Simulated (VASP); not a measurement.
Level of theory: PBEsol GGA, VASP's PBE PAW potentials (set 64) (plane waves; VASP).

The input files of a VASP run:

**POSCAR**
```
Y
1
    1.5478102143    -2.6808881156     0.0000000000
    1.5478102143     2.6808881156    -0.0000000000
   -0.0000000000    -0.0000000000     5.0241979120
Y
2
Direct
  0.3333330000   0.6666670000   0.2500000000
  0.6666670000   0.3333330000   0.7500000000
```

**INCAR**
```
SYSTEM = Y
PREC = Accurate
ENCUT = 500
EDIFF = 1E-6
NELM = 100
ALGO = Normal
LREAL = .FALSE.
LASPH = .TRUE.
ISMEAR = 1
SIGMA = 0.1
GGA = PS
LMAXMIX = 4
LWAVE = .FALSE.
LCHARG = .FALSE.
IBRION = 2
ISIF = 3
NSW = 40
EDIFFG = -0.02
PSTRESS = 300
```

### KPOINTS
```
Regular mesh
0
Gamma
14 14 7
0 0 0
```

POTCAR, in this order: Y_sv (PBE.64 set). Program: vasp_std.

Output

**OUTCAR**
```
 ion  position               nearest neighbor table
   1  0.333  0.667  0.250-   2 3.08   2 3.08   2 3.08   2 3.08   2 3.08   2 3.08
   2  0.667  0.333  0.750-   1 3.08   1 3.08   1 3.08   1 3.08   1 3.08   1 3.08
  LATTYP: Found a hexagonal cell.
 ALAT       =     3.0956223200
 C/A-ratio  =     1.6230009325
 Subroutine PRICEL returns:
 Original cell was already a primitive cell.
 Subroutine GETGRP returns: Found 24 space group operations
The static configuration has the point symmetry D_3d.
 The point group associated with its full space group is D_6h.
The dynamic configuration has the point symmetry D_3d.
 Subroutine INISYM returns: Found 24 space group operations
 Subroutine IBZKPT returns following result:
 Found     96 irreducible k-points:

 Following reciprocal coordinates:
            Coordinates               Weight
  0.000000  0.000000  0.000000      1.000000
  0.071429  0.000000  0.000000      6.000000
  0.142857  0.000000  0.000000      6.000000
  0.214286 -0.000000  0.000000      6.000000
  0.285714  0.000000  0.000000      6.000000
  0.357143 -0.000000  0.000000      6.000000
  0.428571 -0.000000  0.000000      6.000000
...
```

OSZICAR:
```
       N       E                     dE             d eps       ncg     rms          rms(c)
DAV:   1     0.905080296318E+02    0.90508E+02   -0.11913E+04  2880   0.144E+03
DAV:   2    -0.526111034524E+01   -0.95769E+02   -0.94634E+02  3700   0.290E+02
DAV:   3    -0.120782572954E+02   -0.68171E+01   -0.66858E+01  4843   0.488E+01
DAV:   4    -0.122430057734E+02   -0.16475E+00   -0.16444E+00  3096   0.860E+00
DAV:   5    -0.122476611947E+02   -0.46554E-02   -0.46516E-02  4095   0.996E-01    0.422E+01
DAV:   6    -0.120892223538E+02    0.15844E+00   -0.38756E-01  3427   0.477E+00    0.257E+01
DAV:   7    -0.121590971733E+02   -0.69875E-01   -0.78818E-01  4769   0.578E+00    0.225E+00
DAV:   8    -0.121485444144E+02    0.10553E-01   -0.11239E-01  3426   0.241E+00    0.860E-01
DAV:   9    -0.121494054773E+02   -0.86106E-03   -0.73095E-03  3310   0.749E-01    0.430E-01
DAV:  10    -0.121493331846E+02    0.72293E-04   -0.30570E-04  4490   0.867E-02    0.508E-02
DAV:  11    -0.121493315889E+02    0.15958E-05   -0.34999E-05  3107   0.552E-02    0.214E-02
DAV:  12    -0.121493309279E+02    0.66093E-06   -0.60463E-06  3153   0.251E-02
   1 F= -.43419781E+01 E0= -.43418557E+01  d E =-.434198E+01
       N       E                     dE             d eps       ncg     rms          rms(c)
DAV:   1    -0.121570650167E+02   -0.77334E-02   -0.76036E-03  3244   0.695E-01    0.124E-01
DAV:   2    -0.121568846038E+02    0.18041E-03   -0.54893E-04  3295   0.174E-01    0.587E-02
DAV:   3    -0.121568278538E+02    0.56750E-04   -0.29475E-04  4612   0.107E-01    0.393E-02
DAV:   4    -0.121568350487E+02   -0.71950E-05   -0.17024E-05  3153   0.292E-02    0.176E-02
DAV:   5    -0.121568378568E+02   -0.28081E-05   -0.21796E-05  4433   0.214E-02    0.495E-03
DAV:   6    -0.121568378254E+02    0.31442E-07   -0.62311E-07  1588   0.729E-03
   2 F= -.43419942E+01 E0= -.43418936E+01  d E =-.160761E-04
```

File OUTCAR:
```
------------------------ aborting loop because EDIFF is reached ----------------------------------------
  FORCE on cell =-STRESS in cart. coord.  units (eV):
  Direction    XX          YY          ZZ          XY          YZ          ZX
  --------------------------------------------------------------------------------------
  Total        7.7903803      7.7903978      7.8042337      0.0000000     -0.0000000      0.0000000
  in kB      299.0608913    299.0615621    299.5927023      0.0000000     -0.0000000      0.0000000
  external PRESSURE =      -0.7616148 kB  Pullay stress =     300.0000000 kB
  volume of cell :       41.74
      direct lattice vectors                 reciprocal lattice vectors
     1.547794436 -2.680861610  0.000000000     0.323040314 -0.186507203  0.000000000
     1.547794436  2.680861610  0.000000000     0.323040314  0.186507203  0.000000000
    -0.000000000  0.000000000  5.029119403     0.000000000  0.000000000  0.198841968
 POSITION                                       TOTAL-FORCE (eV/Angst)
 -----------------------------------------------------------------------------------
      1.54779      0.89362      1.25728         0.000000      0.000000      0.000000
      1.54779     -0.89362      3.77184        -0.000000     -0.000000      0.000000
 -----------------------------------------------------------------------------------
    total drift:                                0.000000      0.000439     -0.000008
  FREE ENERGIE OF THE ION-ELECTRON SYSTEM (eV)
  ---------------------------------------------------
  free  energy   TOTEN  =       -12.1568378254 eV

  energy  without entropy=      -12.1565361337  energy(sigma->0) =      -12.15673726
  enthalpy is  TOTEN    =        -4.3419942094 eV   P V=        7.8148436159

 reached required accuracy - stopping structural energy minimisation
```
(Selected blocks of OUTCAR.)

### CONTCAR
```
Y
   1.00000000000000
     1.5477944363016281   -2.6808616098216653    0.0000000000000000
     1.5477944363016281    2.6808616098216653    0.0000000000000000
    -0.0000000000000000    0.0000000000000000    5.0291194028434276
  Y
     2
Direct
     0.3333330000000032    0.6666669999999968    0.2500000000000000
     0.6666669999999968    0.3333330000000032    0.7500000000000000
```

The compound is Y in the hcp structure. This run relaxes it under an external pressure of 30 GPa. hcp is yttrium's phase at ambient pressure; at this pressure the real metal has left it for another close-packed stacking, which a relaxation from hcp can't reach. Symmetry was kept, so distortions that lower it aren't found.
